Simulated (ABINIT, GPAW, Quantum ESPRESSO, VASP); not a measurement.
**One structure in several programs: Fe (Im-3m, 1 atom in the cell)**

Self-consistent single point, at a second geometry (lattice scaled by 0.98). First geometry:

```
Fe
1.0
   -1.43500     1.43500     1.43500
    1.43500    -1.43500     1.43500
    1.43500     1.43500    -1.43500
Fe
1
Cartesian
  0.00000   0.00000   0.00000
```
Moments meant for the start (each program seeds them in its own way; μB, in the order of the atoms Fe): 2.5.

Shared settings, as Quantum ESPRESSO writes them: occupations = smearing; smearing = fermi-dirac; degauss = 0.0073499 Ry; nspin = 2; K_POINTS = automatic 11 11 11 0 0 0. Potentials and cutoffs stand in the table.

```tsv
code	model	ΔF from the first geometry (meV/atom)	pressure (GPa)	size of the net moment (μB/atom)	cutoff
ABINIT	PBE, PAW (JTH v2.0 PBE PAW)	-7.2	3.99	2.18	30 Ha
GPAW	PBE, GPAW PAW datasets PBE (gpaw-data 1.0.1)	6.0	7.12	2.18	800 eV
Quantum ESPRESSO	PBE, GBRV 1.5 ultrasoft (PBE) pseudopotentials	-0.7	5.65	2.22	50 Ry
VASP	PBE, VASP's PBE PAW potentials (set 64)	-4.9	4.76	2.20	300 eV
```

For GPAW (by 0.6 GPa) the energy change implies a higher mean pressure, against the two pressures, than for the other programs. Its energies and stresses thus don't quite agree; whether the plane-wave basis or the real-space grid is the cause was not tested.

On ABINIT's run: with one magnetic atom in the cell only a parallel order is possible.

The spread over the programs that give each value: ΔF from the first geometry within 13.2 meV/atom; pressure within 3.13 GPa; size of the net moment within 0.04 μB/atom.

In the pressure, ABINIT (by 1.22) and GPAW (by 1.92) lie more than 1 GPa from the median of the plane-wave programs.

VASP's run is marked for a possible Pulay error in its stress at this cutoff; no cutoff test was made.

The starting cell has typed, rounded lattice constants, without a prior relaxation at this level. For this run, on top of that: lattice scaled by 0.98.

Left out of this page: unnamed code, Elk, FLEUR and SIESTA (not drawn, or without a comparable value).
